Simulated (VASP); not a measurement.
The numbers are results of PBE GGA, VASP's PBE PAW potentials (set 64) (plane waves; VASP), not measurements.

Input for VASP

KPOINTS:
```
Regular mesh
0
G
  1 1 1
```

### POSCAR
```
Ga32As31Sb
11.522210
  1.0000000366   0.0000000000   0.0000000000
  0.0000000000   1.0000000366   0.0000000000
  0.0000000000   0.0000000000   1.0000000366
Ga As Sb
32 31 1
Cartesian
  0.4999821166   0.9993757165   0.9996128574
  0.7496318792   0.2501795851   0.9996774414
  0.7497260099   0.9994865511   0.2501720672
  0.0000031359   0.9999733726   0.9999590656
  0.2496217368   0.2500911593   0.9997080844
  0.5000981689   0.4994828614   0.9998063066
  0.7500669226   0.7506483462   0.9994578914
  0.2489992203   0.9989786812   0.2496742881
  0.4937474998   0.2434846734   0.2448614070
  0.7558875033   0.5059037082   0.2442083266
  0.5003071546   0.9989603098   0.5000571571
  0.7569920892   0.2433521197   0.5074699299
  0.7501722517   0.9989859187   0.7510268189
  0.0006499876   0.5000769515   0.9994851060
  0.2499826621   0.7499962499   0.9999695066
  0.0005201671   0.2502081715   0.2502844388
  0.2497424089   0.4996654182   0.2501615587
  0.5001990547   0.7503116390   0.2504360085
  0.0007579502   0.9990875742   0.5000395322
  0.2488789510   0.2500678553   0.4998895843
  0.4931114532   0.5063603167   0.5077596733
  0.7498074928   0.7505788102   0.4997018259
  0.2499999791   0.9999410365   0.7500378823
  0.5002795864   0.2499336893   0.7510741151
  0.7497955926   0.4998730771   0.7509388712
  0.0007453010   0.7506795543   0.2499343439
  0.0007268748   0.4998970804   0.4996871838
  0.2493502632   0.7506501848   0.4999332879
  0.0010109945   0.2498384623   0.7512553888
  0.2488193114   0.5003148313   0.7512398045
  0.4998817842   0.7509126610   0.7511822082
  0.0000315686   0.7500568397   0.7499944323
  0.6251261649   0.1234630353   0.1236132777
  0.8765288570   0.3747452205   0.1234871554
  0.8768345965   0.1231431663   0.3748198360
  0.1249352002   0.1250503136   0.1249457614
  0.3736463167   0.3749704109   0.1238021150
  0.6247509066   0.6265449516   0.1234175930
  0.8750264560   0.8750591995   0.1250211702
  0.3727386325   0.1226100283   0.3756305979
  0.8767059274   0.6267024492   0.3751779544
  0.6247273934   0.1228246443   0.6272455679
  0.8774596622   0.3754654904   0.6274777885
  0.8749259120   0.1249785532   0.8751604630
  0.1251331238   0.6249593549   0.1250427955
  0.3750489052   0.8748181326   0.1250327872
  0.1249980081   0.3750939472   0.3748537306
  0.3733675837   0.6264935512   0.3749784020
  0.6250391704   0.8749517382   0.3749273065
  0.1248537000   0.1248308558   0.6251561725
  0.3725191859   0.3744007487   0.6275905832
  0.6252943599   0.6271037440   0.6272260163
  0.8749998110   0.8749304209   0.6250079668
  0.3749304502   0.1248794454   0.8751833004
  0.6249892359   0.3750050057   0.8751747360
  0.8750964206   0.6250838036   0.8750622085
  0.1249709411   0.8748818581   0.3750416096
  0.1249870854   0.6251092962   0.6249940555
  0.3749293008   0.8748692536   0.6251485381
  0.1250618992   0.3749914754   0.8754446478
  0.3750180311   0.6249249622   0.8752237604
  0.6249945761   0.8750497468   0.8753107137
  0.1250096418   0.8750220034   0.8749676566
  0.6250414953   0.3748401019   0.3764206552
```

**INCAR**
```
# general
SYSTEM     = Ga32As31Sb
PREC       = Normal
ENCUT      = 400   # plane-wave cut-off (eV)
LREAL      = Auto   # projection in real space or not
LASPH      = .TRUE.
ISYM       = 0
NELECT     = 259.0

# electronic loop
EDIFF      = 1E-6   # SCF stop (eV)
NELM       = 100
NELMIN     = 4
ALGO       = Fast   # Davidson, then RMM-DIIS
LMAXMIX    = 4   # l cut-off of mixed one-centre charges

# smearing
ISMEAR     = 0   # Gaussian
SIGMA      = 0.05   # width (eV)

# functional
GGA        = PE   # PBE

# spin
ISPIN      = 2
MAGMOM     = 64*0.0156
NUPDOWN    = 1

# output
LWAVE      = .TRUE.
LCHARG     = .FALSE.
LORBIT     = 11

# other
LHYPERFINE = .TRUE.
```

POTCAR, in this order: Ga As Sb (PBE.64 set). Program: vasp_gam. Read from the step before: WAVECAR.

The resulting files:

File OUTCAR:
```
 ion  position               nearest neighbor table
   1  0.500  0.999  1.000-  33 2.48  62 2.49  46 2.49  54 2.49
   2  0.750  0.250  1.000-  55 2.49  44 2.49  33 2.50  34 2.50
   3  0.750  0.999  0.250-  49 2.49  39 2.49  33 2.50  35 2.50
   4  0.000  1.000  1.000-  44 2.49  63 2.49  39 2.49  36 2.49
   5  0.250  0.250  1.000-  37 2.48  60 2.49  36 2.49  54 2.49
   6  0.500  0.499  1.000-  55 2.49  37 2.49  61 2.50  38 2.50
   7  0.750  0.751  0.999-  38 2.48  62 2.49  39 2.49  56 2.49
   8  0.249  0.999  0.250-  40 2.48  57 2.48  46 2.49  36 2.49
   9  0.494  0.243  0.245-  40 2.48  33 2.48  37 2.48  64 2.62
  10  0.756  0.506  0.244-  34 2.48  38 2.48  41 2.48  64 2.62
  11  0.500  0.999  0.500-  49 2.49  59 2.49  42 2.50  40 2.50
  12  0.757  0.243  0.507-  42 2.48  43 2.48  35 2.48  64 2.62
  13  0.750  0.999  0.751-  42 2.48  62 2.48  44 2.49  53 2.49
  14  0.001  0.500  0.999-  34 2.48  60 2.48  45 2.49  56 2.49
  15  0.250  0.750  1.000-  61 2.49  46 2.49  45 2.49  63 2.49
  16  0.001  0.250  0.250-  47 2.49  36 2.49  35 2.50  34 2.50
  17  0.250  0.500  0.250-  47 2.49  37 2.49  45 2.49  48 2.50
  18  0.500  0.750  0.250-  49 2.49  46 2.50  48 2.50  38 2.50
  19  0.001  0.999  0.500-  35 2.48  57 2.48  53 2.49  50 2.49
  20  0.249  0.250  0.500-  47 2.49  50 2.49  40 2.50  51 2.50
  21  0.493  0.506  0.508-  51 2.48  52 2.48  48 2.48  64 2.63
  22  0.750  0.751  0.500-  49 2.49  53 2.49  41 2.50  52 2.50
  23  0.250  1.000  0.750-  63 2.49  59 2.49  50 2.49  54 2.49
  24  0.500  0.250  0.751-  55 2.49  54 2.49  42 2.50  51 2.50
  25  0.750  0.500  0.751-  55 2.49  56 2.49  52 2.50  43 2.50
  26  0.001  0.751  0.250-  41 2.48  57 2.48  45 2.49  39 2.49
  27  0.001  0.500  0.500-  47 2.49  58 2.49  41 2.50  43 2.50
  28  0.249  0.751  0.500-  48 2.48  57 2.48  58 2.49  59 2.49
  29  0.001  0.250  0.751-  43 2.48  60 2.48  44 2.49  50 2.49
  30  0.249  0.500  0.751-  51 2.48  60 2.48  61 2.49  58 2.49
  31  0.500  0.751  0.751-  52 2.48  62 2.48  61 2.49  59 2.49
  32  0.000  0.750  0.750-  53 2.49  58 2.49  63 2.49  56 2.49
  33  0.625  0.123  0.124-   9 2.48   1 2.48   3 2.50   2 2.50
  34  0.877  0.375  0.123-  10 2.48  14 2.48   2 2.50  16 2.50
  35  0.877  0.123  0.375-  12 2.48  19 2.48  16 2.50   3 2.50
  36  0.125  0.125  0.125-   8 2.49  16 2.49   5 2.49   4 2.49
  37  0.374  0.375  0.124-   9 2.48   5 2.48  17 2.49   6 2.49
  38  0.625  0.627  0.123-  10 2.48   7 2.48   6 2.50  18 2.50
  39  0.875  0.875  0.125-   3 2.49   7 2.49   4 2.49  26 2.49
  40  0.373  0.123  0.376-   9 2.48   8 2.48  20 2.50  11 2.50
  41  0.877  0.627  0.375-  10 2.48  26 2.48  22 2.50  27 2.50
  42  0.625  0.123  0.627-  12 2.48  13 2.48  24 2.50  11 2.50
  43  0.877  0.375  0.627-  29 2.48  12 2.48  27 2.50  25 2.50
  44  0.875  0.125  0.875-  29 2.49   4 2.49  13 2.49   2 2.49
  45  0.125  0.625  0.125-  14 2.49  15 2.49  26 2.49  17 2.49
  46  0.375  0.875  0.125-   8 2.49   1 2.49  15 2.49  18 2.50
  47  0.125  0.375  0.375-  27 2.49  16 2.49  20 2.49  17 2.49
  48  0.373  0.626  0.375-  21 2.48  28 2.48  18 2.50  17 2.50
  49  0.625  0.875  0.375-  11 2.49  22 2.49  18 2.49   3 2.49
  50  0.125  0.125  0.625-  20 2.49  23 2.49  29 2.49  19 2.49
  51  0.373  0.374  0.628-  21 2.48  30 2.48  20 2.50  24 2.50
  52  0.625  0.627  0.627-  21 2.48  31 2.48  25 2.50  22 2.50
  53  0.875  0.875  0.625-  22 2.49  19 2.49  32 2.49  13 2.49
  54  0.375  0.125  0.875-  24 2.49   1 2.49  23 2.49   5 2.49
  55  0.625  0.375  0.875-  24 2.49  25 2.49   2 2.49   6 2.49
  56  0.875  0.625  0.875-  25 2.49  32 2.49  14 2.49   7 2.49
  57  0.125  0.875  0.375-  19 2.48   8 2.48  28 2.48  26 2.48
  58  0.125  0.625  0.625-  27 2.49  30 2.49  32 2.49  28 2.49
  59  0.375  0.875  0.625-  11 2.49  23 2.49  31 2.49  28 2.49
  60  0.125  0.375  0.875-  30 2.48  29 2.48  14 2.48   5 2.49
  61  0.375  0.625  0.875-  30 2.49  15 2.49  31 2.49   6 2.50
  62  0.625  0.875  0.875-  31 2.48  13 2.48   7 2.49   1 2.49
  63  0.125  0.875  0.875-  23 2.49  32 2.49   4 2.49  15 2.49
  64  0.625  0.375  0.376-  10 2.62   9 2.62  12 2.62  21 2.63
 Subroutine IBZKPT returns following result:
 Found      1 irreducible k-points:

 Following reciprocal coordinates:
            Coordinates               Weight
  0.000000  0.000000  0.000000      1.000000
   k-points           NKPTS =      1   k-points in BZ     NKDIM =      1   number of bands    NBANDS=    162
   number of dos      NEDOS =    301   number of ions     NIONS =     64
   total plane-waves  NPLWV = 175616
   dimension x,y,z NGX =    56 NGY =   56 NGZ =   56
...
```

File OSZICAR:
```
       N       E                     dE             d eps       ncg     rms          rms(c)
DAV:   1    -0.249390661383E+03   -0.24939E+03   -0.69047E-05   768   0.241E-02    0.743E-03
RMM:   2    -0.249390652047E+03    0.93367E-05   -0.23951E-05   707   0.770E-03    0.323E-03
RMM:   3    -0.249390650286E+03    0.17608E-05   -0.31667E-05   664   0.543E-03    0.225E-03
RMM:   4    -0.249390650352E+03   -0.66582E-07   -0.28674E-06   523   0.270E-03
   1 F= -.24939065E+03 E0= -.24937136E+03  d E =-.385735E-01  mag=     1.0000
```

### OUTCAR
```
------------------------ aborting loop because EDIFF is reached ----------------------------------------
  FORCE on cell =-STRESS in cart. coord.  units (eV):
  Direction    XX          YY          ZZ          XY          YZ          ZX
  --------------------------------------------------------------------------------------
  Total       46.9516249     46.9560174     46.8832267      0.1128530     -0.0219646     -0.0717654
  in kB       49.1760682     49.1806688     49.1044295      0.1181997     -0.0230052     -0.0751654
  external PRESSURE =      49.1537222 kB  Pullay stress =       0.0000000 kB
  volume of cell :     1529.70
      direct lattice vectors                 reciprocal lattice vectors
    11.522210421  0.000000000  0.000000000     0.086788903  0.000000000  0.000000000
     0.000000000 11.522210421  0.000000000     0.000000000  0.086788903  0.000000000
     0.000000000  0.000000000 11.522210421     0.000000000  0.000000000  0.086788903
 POSITION                                       TOTAL-FORCE (eV/Angst)
 -----------------------------------------------------------------------------------
      5.76090     11.51502     11.51775        -0.016710     -0.003691     -0.000787
      8.63742      2.88262     11.51849         0.009190     -0.003458      0.003128
      8.63850     11.51629      2.88254         0.010684      0.003107     -0.002599
      0.00004     11.52190     11.52174        -0.000850      0.003127      0.000532
      2.87619      2.88160     11.51885        -0.005709     -0.021822     -0.005637
      5.76224      5.75515     11.51998         0.000424      0.012210     -0.000365
      8.64243      8.64913     11.51596         0.016269      0.000826     -0.001413
      2.86902     11.51044      2.87680         0.006233      0.004414     -0.011897
      5.68906      2.80548      2.82134        -0.012167     -0.017757      0.001240
      8.70949      5.82913      2.81382         0.006601      0.009035     -0.002260
      5.76464     11.51023      5.76176        -0.011167      0.011415      0.003603
      8.72222      2.80395      5.84718         0.003015      0.003889      0.007626
      8.64364     11.51053      8.65349         0.014230      0.002618     -0.002682
      0.00749      5.76199     11.51628        -0.001799      0.012930      0.004213
      2.88035      8.64161     11.52186         0.001603     -0.001467      0.001271
      0.00599      2.88295      2.88383        -0.004747     -0.006647     -0.007096
      2.87758      5.75725      2.88241        -0.002862      0.011039     -0.001311
      5.76340      8.64525      2.88558        -0.003773     -0.004773     -0.008538
      0.00873     11.51170      5.76156        -0.006369      0.003675      0.016559
      2.86764      2.88133      5.75983         0.009117     -0.005928      0.006976
      5.68173      5.83439      5.85051         0.003515     -0.001101     -0.002197
      8.63944      8.64833      5.75767         0.004684     -0.006384      0.007458
      2.88055     11.52153      8.64209         0.002179      0.002736     -0.001661
      5.76433      2.87979      8.65403        -0.014444     -0.002497     -0.011604
      8.63930      5.75964      8.65248         0.009340      0.006951     -0.004476
      0.00859      8.64949      2.87980         0.005163      0.002674     -0.017936
      0.00838      5.75992      5.75750        -0.003647      0.006013      0.008392
      2.87307      8.64915      5.76034        -0.003781      0.002616      0.018087
      0.01165      2.87869      8.65612         0.001779     -0.020073      0.002372
      2.86695      5.76473      8.65594         0.007501      0.011120     -0.009990
      5.75974      8.65217      8.65528        -0.016489     -0.003032     -0.003008
      0.00036      8.64231      8.64159        -0.001444     -0.000898     -0.004134
      7.20283      1.42257      1.42430        -0.016016     -0.007407     -0.003579
     10.09955      4.31789      1.42284         0.010000      0.013516     -0.010262
     10.10307      1.41888      4.31875         0.000822     -0.004536      0.022031
      1.43953      1.44086      1.43965        -0.006777     -0.011218     -0.005678
      4.30523      4.32049      1.42647         0.004669     -0.013745      0.003399
      7.19851      7.21918      1.42204         0.012084      0.008026     -0.006473
     10.08224     10.08262      1.44052         0.009745      0.004623     -0.006403
      4.29477      1.41274      4.32809        -0.003454     -0.000233     -0.013176
     10.10159      7.22100      4.32288         0.003820      0.001769     -0.011531
      7.19824      1.41521      7.22726         0.013000     -0.008327      0.004761
     10.11027      4.32619      7.22993        -0.008789     -0.010263     -0.003432
     10.08108      1.44003     10.08378         0.008309     -0.008039      0.008701
      1.44181      7.20091      1.44077         0.006545      0.009888     -0.006682
      4.32139     10.07984      1.44065        -0.010701     -0.007626     -0.004294
      1.44025      4.32191      4.31914         0.002230     -0.006290      0.004591
      4.30202      7.21859      4.32058        -0.007160      0.008347      0.014687
      7.20183     10.08138      4.31999        -0.000908     -0.000648      0.001276
      1.43859      1.43833      7.20318         0.006980     -0.004182      0.007541
      4.29224      4.31392      7.23123         0.000619      0.010621      0.000487
      7.20477      7.22562      7.22703        -0.009557      0.008040      0.013021
     10.08193     10.08113      7.20147         0.006433     -0.009241      0.007886
      4.32003      1.43889     10.08405        -0.006583     -0.008752     -0.004446
      7.20126      4.32089     10.08395        -0.000361     -0.002876     -0.005313
     10.08304      7.20235     10.08265         0.006264      0.008296     -0.002597
      1.43994     10.08057      4.32131         0.001136     -0.001716     -0.009758
      1.44013      7.20264      7.20131        -0.006424      0.006308      0.007023
      4.32001     10.08043      7.20309        -0.003413      0.005451      0.007893
      1.44099      4.32073     10.08706        -0.000255     -0.000547      0.003447
      4.32104      7.20052     10.08451        -0.008028      0.006506      0.008524
      7.20132     10.08251     10.08551         0.002465     -0.002501      0.004134
      1.44039     10.08219     10.08156        -0.000307     -0.003153      0.002449
      7.20186      4.31899      4.33720        -0.011957      0.009040     -0.010094
 -----------------------------------------------------------------------------------
    total drift:                               -0.022704     -0.003389      0.107131
  FREE ENERGIE OF THE ION-ELECTRON SYSTEM (eV)
  ---------------------------------------------------
  free  energy   TOTEN  =      -249.3906503523 eV

  energy  without entropy=     -249.3520768515  energy(sigma->0) =     -249.37136360

 total charge

# of ion       s       p       d       tot
------------------------------------------
    1        1.091   1.151   0.129   2.370
    2        1.099   1.138   0.126   2.363
    3        1.099   1.138   0.126   2.363
    4        1.096   1.140   0.126   2.362
    5        1.091   1.151   0.129   2.370
    6        1.099   1.138   0.126   2.363
    7        1.091   1.151   0.128   2.370
    8        1.090   1.152   0.129   2.371
    9        1.094   1.179   0.124   2.398
   10        1.094   1.180   0.125   2.399
   11        1.099   1.137   0.126   2.363
   12        1.095   1.177   0.124   2.396
   13        1.090   1.153   0.129   2.372
   14        1.091   1.151   0.128   2.370
   15        1.096   1.140   0.126   2.363
   16        1.099   1.138   0.126   2.363
   17        1.099   1.138   0.126   2.364
   18        1.099   1.137   0.126   2.363
   19        1.091   1.152   0.129   2.371
   20        1.099   1.137   0.126   2.362
...
```
(Selected blocks of OUTCAR.)

The cell is charged, with a uniform compensating background.  The supercell is sampled at Γ alone, which is coarse: total energies, pressure and levels can be off, energies of defects by several tenths of an eV.

The cell is a supercell with a defect, built from GaAs (zinc blende): Sb_As, charge -3. Sb has as many valence electrons as the As it replaces, so the three extra electrons sit in conduction-band states spread over the cell, not in a level bound to the defect. Energy and pressure are those of this filled band, not of a true charge state of the defect.
